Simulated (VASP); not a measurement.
Calculation: RPBE GGA, VASP's PBE PAW potentials (set 64) (plane waves; VASP 6.6.1).

VASP ran on this input.

File KPOINTS:
```
k-points along high-symmetry lines
15
Line-mode
Reciprocal
  0.000000   0.000000   0.000000 ! GAMMA
 -0.500000  -0.500000   0.000000 ! X

 -0.500000  -0.500000   0.000000 ! X
 -0.375000  -0.375000   0.250000 ! U

 -0.375000  -0.000000   0.375000 ! K
  0.000000   0.000000   0.000000 ! GAMMA

  0.000000   0.000000   0.000000 ! GAMMA
 -0.000000  -0.000000   0.500000 ! L

 -0.000000  -0.000000   0.500000 ! L
 -0.500000  -0.250000   0.250000 ! W

 -0.500000  -0.250000   0.250000 ! W
 -0.500000  -0.500000   0.000000 ! X
```

**POSCAR**
```
InAs
1
    0.0000000000     3.1285464572     3.1285464572
    3.1285464572     0.0000000000     3.1285464572
    3.1285464572     3.1285464572     0.0000000000
In As
1 1
Direct
  0.0000000000   0.0000000000   0.0000000000
  0.2500000000   0.2500000000   0.2500000000
```

**INCAR**
```
ENCUT=520   # plane-wave cut-off (eV)
SYSTEM=InAs
ALGO=Normal
LWAVE=F
SIGMA=0.05   # width (eV)
LORBIT=11   # lm-projected
LMAXMIX=4   # l cut-off of mixed one-centre charges
NELM=100
LREAL=F   # projection in real space or not
GGA=RP
ICHARG=11   # fixed density
ISMEAR=0   # Gaussian
LCHARG=F
LASPH=T
PREC=Accurate
EDIFF=1E-7   # SCF stop (eV)
```

POTCAR, in this order: In_d As (PBE.64 set). Program: vasp_std. Read from the step before: CHGCAR.

The run wrote:

OUTCAR:
```
 ion  position               nearest neighbor table
   1  0.000  0.000  0.000-   2 2.71   2 2.71   2 2.71   2 2.71
   2  0.250  0.250  0.250-   1 2.71   1 2.71   1 2.71   1 2.71
  LATTYP: Found a face centered cubic cell.
 ALAT       =     6.2570929144
 Subroutine PRICEL returns:
 Original cell was already a primitive cell.
 Subroutine GETGRP returns: Found 24 space group operations
The static configuration has the point symmetry T_d .
The dynamic configuration has the point symmetry T_d .
 Subroutine INISYM returns: Found 24 space group operations
   k-points           NKPTS =     90   k-points in BZ     NKDIM =     90   number of bands    NBANDS=     13
   number of dos      NEDOS =    301   number of ions     NIONS =      2
   total plane-waves  NPLWV =  46656
   dimension x,y,z NGX =    36 NGY =   36 NGZ =   36
   dimension x,y,z NGXF=    72 NGYF=   72 NGZF=   72
   ions per type =               1   1
   PREC   = accura    normal or accurate (medium, high low for compatibility)
   ISTART =      0    job   : 0-new  1-cont  2-samecut
   ICHARG =     11    charge: 1-file 2-atom 10-const
   ISPIN  =      1    spin polarized calculation?
   LNONCOLLINEAR =      F non collinear calculations
   LSORBIT =      F    spin-orbit coupling
   INIWAV =      1    electr: 0-lowe 1-rand  2-diag
   ENCUT  =  520.0 eV  38.22 Ry    6.18 a.u.   8.23  8.23  8.23*2*pi/ulx,y,z
...
```

OSZICAR:
```
       N       E                     dE             d eps       ncg     rms          rms(c)
DAV:   1     0.113437648438E+03    0.11344E+03   -0.85594E+03  2340   0.145E+03
DAV:   2     0.253217207492E+01   -0.11091E+03   -0.10765E+03  2420   0.315E+02
DAV:   3    -0.572316477802E+01   -0.82553E+01   -0.81226E+01  3073   0.902E+01
DAV:   4    -0.594949011447E+01   -0.22633E+00   -0.22535E+00  2750   0.172E+01
DAV:   5    -0.595873186375E+01   -0.92417E-02   -0.92411E-02  3438   0.291E+00
DAV:   6    -0.595895892765E+01   -0.22706E-03   -0.22706E-03  2915   0.401E-01
DAV:   7    -0.595896626479E+01   -0.73371E-05   -0.73374E-05  3481   0.716E-02
DAV:   8    -0.595896636217E+01   -0.97385E-07   -0.97607E-07  2735   0.860E-03
   1 F= -.59589664E+01 E0= -.59573821E+01  d E =-.316860E-02
```

OUTCAR:
```
 val. band max:        3.6446834752   @ k =   0.0000   0.0000   0.0000

 cond. band min:       3.8407946078   @ k =   0.0000   0.0000   0.0357



 k-point     1 :       0.0000    0.0000    0.0000
  band No.  band energies     occupation
      1     -10.6017      2.00000
      2     -10.6017      2.00000
      3     -10.6017      2.00000
      4     -10.5149      2.00000
      5     -10.5149      2.00000
      6      -7.5619      2.00000
      7       3.0564      2.00000
      8       3.6447      1.47757
      9       3.6447      1.47757
     10       3.6447      1.47757
     11       7.5425      0.00000
     12       7.5425      0.00000
     13       7.5425      0.00000

 k-point     2 :      -0.0357   -0.0357    0.0000
  band No.  band energies     occupation
      1     -10.6035      2.00000
      2     -10.6010      2.00000
      3     -10.6010      2.00000
      4     -10.5151      2.00000
      5     -10.5147      2.00000
      6      -7.5472      2.00000
      7       2.7759      2.00000
      8       3.6022      1.93447
      9       3.6022      1.93447
     10       3.9261      0.00000
     11       7.4795      0.00000
     12       7.6032      0.00000
     13       7.6032      0.00000

 k-point     3 :      -0.0714   -0.0714    0.0000
  band No.  band energies     occupation
      1     -10.6087      2.00000
      2     -10.5990      2.00000
      3     -10.5990      2.00000
      4     -10.5158      2.00000
      5     -10.5141      2.00000
      6      -7.5034      2.00000
      7       2.3250      2.00000
      8       3.4832      2.00000
      9       3.4832      2.00000
     10       4.3773      0.00000
     11       7.3110      0.00000
     12       7.7765      0.00000
     13       7.7765      0.00000

 k-point     4 :      -0.1071   -0.1071    0.0000
  band No.  band energies     occupation
      1     -10.6169      2.00000
      2     -10.5958      2.00000
      3     -10.5958      2.00000
      4     -10.5170      2.00000
...
```

The density is held fixed in this step, so its total energy and stress have no physical meaning. Unless said otherwise, spin-orbit coupling is left out, though it shifts the bands of the heavy elements here.

The compound is InAs in the zinc blende structure. It was relaxed first, which changed the volume by +10 %.

The band edges that VASP prints here don't span a real gap. The 18 electrons fill nine bands, but bands 8 to 10 are degenerate at Γ (3.6447 eV), so the gap is zero. The s-like conduction state has dropped below them (band 7, 3.0564 eV). This inverted order is a failure of this level at this volume: real InAs is a semiconductor.
